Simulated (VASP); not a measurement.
# Settings for SiH₃I: excitations by TDDFT

SiH₃I, molecule in box, 5 atoms in the cell. PBE0, TDDFT by the Casida equation; PAW potentials Si, I, H (PBE set). VASP 6.6.1.

Wanted: first excitation within 0.05 eV.

Kernel: hybrid exchange.

POSCAR:
```
SiH3I
1.0
   12.1000000000      0.0000000000      0.0000000000
    0.0000000000     12.1000000000      0.0000000000
    0.0000000000      0.0000000000     12.1000000000
Si I H
1 1 3
Direct
    0.4854892582      0.5069454572      0.4942942142
    0.6568363598      0.4249123960      0.5616578506
    0.4045966937      0.5085735498      0.5861289250
    0.4436958698      0.4387636390      0.4016413217
    0.5093818185      0.6208049580      0.4562776886
```

The series start from Conduction bands in the pairs: 36; Valence bands in the pairs: 7; Vacuum around the molecule (Å): 9; Plane-wave cutoff (eV): 250. Each series keeps the choices made before it, and each single choice may use up half of a tolerance. Times cover all steps of a run.

## Conduction bands in the pairs

| Conduction bands in the pairs | First excitation (eV) | Time (s) |
|---|---|---|
| 4 | 5.603 | 36 |
| 12 | 5.585 | 36 |
| 24 | 5.577 | 37 |
| 36 | 5.565 | 37 |
| 60 | 5.559 | 46 |
| 100 (reference) | 5.549 | 67 |

Chosen: 36, the loosest value from which every tighter one stays within half of the tolerance.

## Valence bands in the pairs

| Valence bands in the pairs | First excitation (eV) | Time (s) |
|---|---|---|
| 1 | 5.595 | 37 |
| 3 | 5.571 | 36 |
| 6 | 5.566 | 37 |
| 7 (reference) | 5.565 | 37 |

Chosen: 3.

## Vacuum around the molecule (Å)

| Vacuum around the molecule (Å) | First excitation (eV) | Time (s) |
|---|---|---|
| 6 | 5.630 | 13 |
| 9 (reference) | 5.571 | 36 |
| 12 | no result | 78 |

Chosen: 9; the next looser run is off by more than half of the tolerance, so convergence isn't shown beyond this value.

## Plane-wave cutoff (eV)

| Plane-wave cutoff (eV) | First excitation (eV) | Time (s) |
|---|---|---|
| 180 | 5.546 | 30 |
| 220 | 5.562 | 41 |
| 250 | 5.571 | 36 |
| 300 (reference) | 5.576 | 56 |

Chosen: 220.

## All choices together

| Input | First excitation (eV) | Time (s) |
|---|---|---|
| one pair of orbitals (naive) | 5.627 | 36 |
| chosen settings | 5.562 | 41 |
| reference settings throughout | 5.554 | 89 |

The chosen settings stay within the tolerance of the reference run, but the reference itself isn't shown to be converged in: Vacuum around the molecule (Å).

## The input

INCAR.step1:
```
EDIFF = 1E-5 ; ENCUT = 220
ISMEAR = 0 ; LASPH = T
LCHARG = F ; LWAVE = T
NBANDS = 47 ; PREC = Accurate
SIGMA = 0.02
```

INCAR.step2:
```
AEXX = 0.25 ; ALGO = Normal
CSHIFT = 0.1 ; EDIFF = 1E-7
ENCUT = 220 ; GGA = PE
HFRCUT = -1 ; ISMEAR = 0
ISTART = 1 ; LASPH = T
LCHARG = F ; LHFCALC = T
LOPTICS = T ; LWAVE = T
NBANDS = 47 ; NEDOS = 2000
PREC = Accurate ; PRECFOCK = Fast
SIGMA = 0.02
```

INCAR.step3:
```
AEXX = 0.25 ; ALGO = TDHF
ANTIRES = 0 ; CSHIFT = 0.15
EDIFF = 1E-7 ; ENCUT = 220
ENCUTGW = 150 ; GGA = PE
HFRCUT = -1 ; IBSE = 2
ISMEAR = 0 ; ISTART = 1
LADDER = T ; LASPH = T
LCHARG = F ; LFXC = T
LHARTREE = T ; LHFCALC = T
LWAVE = F ; NBANDS = 48
NBANDSO = 3 ; NBANDSV = 36
NBSEEIG = 6 ; NOMEGA = 1000
OMEGAMAX = 25 ; PREC = Accurate
PRECFOCK = Fast ; SIGMA = 0.02
```

KPOINTS:
```
k-points
0
Gamma
  1 1 1
```

Commands (each step's output is kept before the next begins):
```
cat potpaw_PBE.64/Si/POTCAR potpaw_PBE.64/I/POTCAR potpaw_PBE.64/H/POTCAR > POTCAR
cp INCAR.step1 INCAR
mpirun -np 4 vasp_gam > vasp.out
cp INCAR.step2 INCAR
mpirun -np 4 vasp_gam > vasp.out
cp INCAR.step3 INCAR
mpirun -np 4 vasp_gam > vasp.out
```

Limits: Spin-orbit coupling is left out, which can matter with atoms this heavy.

The chosen input took VASP 6.6.1 41 s on 4 cores (Intel Xeon 6975P-C (Granite Rapids)), a shared host.
